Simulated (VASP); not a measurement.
Level of theory: PBEsol GGA, VASP's PBE PAW potentials (set 64) (plane waves; VASP).

VASP input:

**KPOINTS**
```
Automatic mesh
0
Gamma
5 5 4
0 0 0
```

File POSCAR:
```
InP
1.0
  4.2521130842   0.0000000000   0.0000000000
  0.0000000000   4.2521130842   0.0000000000
  0.0000000000   0.0000000000   5.7136732718
In P
2 2
Cartesian
  0.0000000000   0.0000000000   0.0000000000
  2.1260565421   2.1260565421   2.8568366359
  2.1260565421   0.0000000000   1.4284183180
  0.0000000000   2.1260565421   4.2852549538
```

**INCAR**
```
! general
SYSTEM              = InP
PREC                = Accurate
ENCUT               = 500   ! plane-wave cut-off (eV)
LREAL               = .False.
LASPH               = .True.   ! aspherical one-centre terms

! electronic loop
EDIFF               = 1E-6   ! SCF stop (eV)
NELM                = 100
ALGO                = Normal   ! blocked Davidson
LMAXMIX             = 4

! smearing
ISMEAR              = 0
SIGMA               = 0.05   ! width (eV)

! functional
GGA                 = PS

! ions
IBRION              = 2
NSW                 = 30
ISIF                = 3
EDIFFG              = -0.01

! output
LWAVE               = .False.
LCHARG              = .False.

! other
LATTICE_CONSTRAINTS = .FALSE. .FALSE. .TRUE.
```

POTCAR, in this order: In_d P (PBE.64 set). Program: vasp_std.

Output of the run:

OUTCAR:
```
 ion  position               nearest neighbor table
   1  0.000  0.000  0.000-   3 2.56   4 2.56   4 2.56   3 2.56
   2  0.500  0.500  0.500-   3 2.56   4 2.56   3 2.56   4 2.56
   3  0.500  0.000  0.250-   1 2.56   2 2.56   2 2.56   1 2.56
   4  0.000  0.500  0.750-   1 2.56   2 2.56   1 2.56   2 2.56
  LATTYP: Found a simple tetragonal cell.
 ALAT       =     4.2521130842
 C/A-ratio  =     1.3437256156
 Subroutine PRICEL returns following result:
  LATTYP: Found a body centered tetragonal cell.
 ALAT       =     4.2521130842
 C/A-ratio  =     1.3437256156
 Subroutine GETGRP returns: Found  8 space group operations
The static configuration has the point symmetry D_2d.
The dynamic configuration has the point symmetry D_2d.
 Subroutine INISYM returns: Found  8 space group operations
 Subroutine IBZKPT returns following result:
 Found     18 irreducible k-points:

 Following reciprocal coordinates:
            Coordinates               Weight
  0.000000  0.000000  0.000000      1.000000
  0.200000  0.000000  0.000000      4.000000
  0.400000  0.000000  0.000000      4.000000
  0.200000  0.200000  0.000000      4.000000
  0.400000  0.200000  0.000000      8.000000
  0.400000  0.400000  0.000000      4.000000
  0.000000  0.000000  0.250000      2.000000
  0.200000  0.000000  0.250000      8.000000
  0.400000  0.000000  0.250000      8.000000
  0.200000  0.200000  0.250000      8.000000
  0.400000  0.200000  0.250000     16.000000
  0.400000  0.400000  0.250000      8.000000
  0.000000  0.000000  0.500000      1.000000
  0.200000  0.000000  0.500000      4.000000
  0.400000  0.000000  0.500000      4.000000
  0.200000  0.200000  0.500000      4.000000
  0.400000  0.200000  0.500000      8.000000
  0.400000  0.400000  0.500000      4.000000
   k-points           NKPTS =     18   k-points in BZ     NKDIM =     18   number of bands    NBANDS=     22
...
```

### OSZICAR
```
       N       E                     dE             d eps       ncg     rms          rms(c)
DAV:   1     0.291698358568E+03    0.29170E+03   -0.16437E+04   792   0.181E+03
DAV:   2     0.986354182568E+01   -0.28183E+03   -0.27717E+03   804   0.413E+02
DAV:   3    -0.178256115925E+02   -0.27689E+02   -0.27301E+02   974   0.145E+02
DAV:   4    -0.189960005277E+02   -0.11704E+01   -0.11674E+01   954   0.316E+01
DAV:   5    -0.190588003797E+02   -0.62800E-01   -0.62789E-01  1206   0.649E+00    0.752E+00
DAV:   6    -0.183246648769E+02    0.73414E+00   -0.16831E+00  1086   0.190E+01    0.425E+00
DAV:   7    -0.182716125082E+02    0.53052E-01   -0.57040E-01  1248   0.516E+00    0.150E+00
DAV:   8    -0.182647694406E+02    0.68431E-02   -0.73517E-02  1162   0.332E+00    0.508E-01
DAV:   9    -0.182640250790E+02    0.74436E-03   -0.13132E-02  1110   0.179E+00    0.198E-01
DAV:  10    -0.182640058983E+02    0.19181E-04   -0.11200E-03  1162   0.417E-01    0.122E-01
DAV:  11    -0.182640575382E+02   -0.51640E-04   -0.36722E-04  1236   0.162E-01    0.784E-02
DAV:  12    -0.182640577590E+02   -0.22084E-06   -0.21418E-05   902   0.373E-02    0.295E-02
DAV:  13    -0.182640586989E+02   -0.93986E-06   -0.25759E-06   784   0.902E-03
   1 F= -.18264059E+02 E0= -.18264059E+02  d E =-.182641E+02
```

**OUTCAR**
```
------------------------ aborting loop because EDIFF is reached ----------------------------------------
  FORCE on cell =-STRESS in cart. coord.  units (eV):
  Direction    XX          YY          ZZ          XY          YZ          ZX
  --------------------------------------------------------------------------------------
  Total       -1.1280120     -1.1280120      0.0029034      0.0000000      0.0000000      0.0000000
  in kB      -17.4944101    -17.4944101      0.0450297      0.0000000      0.0000000      0.0000000
  external PRESSURE =     -11.6479302 kB  Pullay stress =       0.0000000 kB
  volume of cell :      103.31
      direct lattice vectors                 reciprocal lattice vectors
     4.252113084  0.000000000  0.000000000     0.235177188  0.000000000  0.000000000
     0.000000000  4.252113084  0.000000000     0.000000000  0.235177188  0.000000000
     0.000000000  0.000000000  5.713673272     0.000000000  0.000000000  0.175018758
  FREE ENERGIE OF THE ION-ELECTRON SYSTEM (eV)
  ---------------------------------------------------
  free  energy   TOTEN  =       -18.2640586989 eV

  energy  without entropy=      -18.2640586779  energy(sigma->0) =      -18.26405869

 reached required accuracy - stopping structural energy minimisation
```
(Selected blocks of OUTCAR.)

The compound is InP in the zinc blende structure. This cell is a film held at an in-plane strain of +2 % and +2 %.
